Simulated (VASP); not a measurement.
VASP ran on this input.

File POSCAR:
```
KCl
1
    0.0000000000     3.2079000000     3.2079000000
    3.2079000000     0.0000000000     3.2079000000
    3.2079000000     3.2079000000     0.0000000000
K Cl
1 1
Selective dynamics
Direct
 -0.0109105645   0.0109105645   0.0264970853 F F F
  0.5000000000   0.5000000000   0.5000000000 F F F
```

KPOINTS:
```
Automatic mesh
0
Gamma
6 6 6
0 0 0
```

**INCAR**
```
SYSTEM = KCl
PREC = Accurate
ENCUT = 400
EDIFF = 1E-6
NELM = 100
ALGO = Normal
LREAL = .FALSE.
LASPH = .TRUE.
ISMEAR = 0
SIGMA = 0.05
GGA = PE
LWAVE = .FALSE.
LCHARG = .FALSE.
ISIF = 2
IBRION = 2
NSW = 40
EDIFFG = -0.01
```

POTCAR, in this order: K_sv Cl (PBE.64 set). Program: vasp_std.

The resulting files:

### standard output
```
 POSCAR found type information on POSCAR K Cl
 POSCAR found :  2 types and       2 ions
 Reading from existing POTCAR
 Reading from existing POTCAR
 LDA part: xc-table for (Slater+PW92), standard interpolation
 POSCAR, INCAR and KPOINTS ok, starting setup
 WAVECAR not read
 entering main loop
       N       E                     dE             d eps       ncg     rms          rms(c)
DAV:   1     0.852394191846E+02    0.85239E+02   -0.62415E+03  1632   0.956E+02
DAV:   2    -0.175574759429E+01   -0.86995E+02   -0.82390E+02  2216   0.238E+02
DAV:   3    -0.688908416176E+01   -0.51333E+01   -0.51099E+01  2112   0.549E+01
DAV:   4    -0.711135830065E+01   -0.22227E+00   -0.22201E+00  2756   0.100E+01
DAV:   5    -0.711268561037E+01   -0.13273E-02   -0.13273E-02  2152   0.860E-01    0.313E+00
DAV:   6    -0.680386851406E+01    0.30882E+00   -0.57633E-01  1968   0.407E+00    0.255E+00
DAV:   7    -0.678671129446E+01    0.17157E-01   -0.13792E-01  2092   0.219E+00    0.150E+00
DAV:   8    -0.679994699790E+01   -0.13236E-01   -0.21294E-02  2332   0.121E+00    0.186E-01
DAV:   9    -0.680088321594E+01   -0.93622E-03   -0.14629E-03  2172   0.258E-01    0.108E-01
DAV:  10    -0.680159380634E+01   -0.71059E-03   -0.68472E-04  1920   0.204E-01    0.118E-02
DAV:  11    -0.680160667488E+01   -0.12869E-04   -0.21797E-05  2280   0.327E-02    0.678E-03
DAV:  12    -0.680161017750E+01   -0.35026E-05   -0.50672E-06  2040   0.170E-02    0.210E-03
DAV:  13    -0.680161043238E+01   -0.25487E-06   -0.37818E-07  1628   0.523E-03
   1 F= -.68016104E+01 E0= -.68016104E+01  d E =-.680161E+01
 reached required accuracy - stopping structural energy minimisation
```

File OUTCAR:
```
------------------------ aborting loop because EDIFF is reached ----------------------------------------
  FORCE on cell =-STRESS in cart. coord.  units (eV):
  Direction    XX          YY          ZZ          XY          YZ          ZX
  --------------------------------------------------------------------------------------
  Total        0.0166606     -0.0838069     -0.1045516     -0.0103109      0.0000000      0.0000000
  in kB        0.4043057     -2.0337515     -2.5371646     -0.2502146      0.0000000      0.0000000
  external PRESSURE =      -1.3888701 kB  Pullay stress =       0.0000000 kB
  volume of cell :       66.02
      direct lattice vectors                 reciprocal lattice vectors
     0.000000000  3.207900000  3.207900000    -0.155865208  0.155865208  0.155865208
     3.207900000  0.000000000  3.207900000     0.155865208 -0.155865208  0.155865208
     3.207900000  3.207900000  0.000000000     0.155865208  0.155865208 -0.155865208
  FREE ENERGIE OF THE ION-ELECTRON SYSTEM (eV)
  ---------------------------------------------------
  free  energy   TOTEN  =        -6.8016104324 eV

  energy  without entropy=       -6.8016104324  energy(sigma->0) =       -6.80161043

 reached required accuracy - stopping structural energy minimisation
```
(Selected blocks of OUTCAR.)

### Question
The run ends quietly. Is anything wrong with it?

### Answer
The cause: selective dynamics freezes every atom. The run ends without an error. Against the sound run, the energy per atom (σ→0) increases by 0.004 eV/atom; the pressure rises by 0.10 GPa; the band gap is nearly the same. To mend it, correct POSCAR.
### POSCAR
```
KCl
1
    0.0000000000     3.2079000000     3.2079000000
    3.2079000000     0.0000000000     3.2079000000
    3.2079000000     3.2079000000     0.0000000000
K Cl
1 1
Direct
 -0.0109105645   0.0109105645   0.0264970853
  0.5000000000   0.5000000000   0.5000000000
```
The mended run (PBE GGA, plane waves, VASP's PBE PAW potentials (set 64)) converges, and its OSZICAR ends with
```
   4 F= -.68103144E+01 E0= -.68103144E+01  d E =-.870400E-02
```

The compound is KCl in the rock salt structure. The cell was not relaxed at this level, atoms are displaced from their ideal sites.
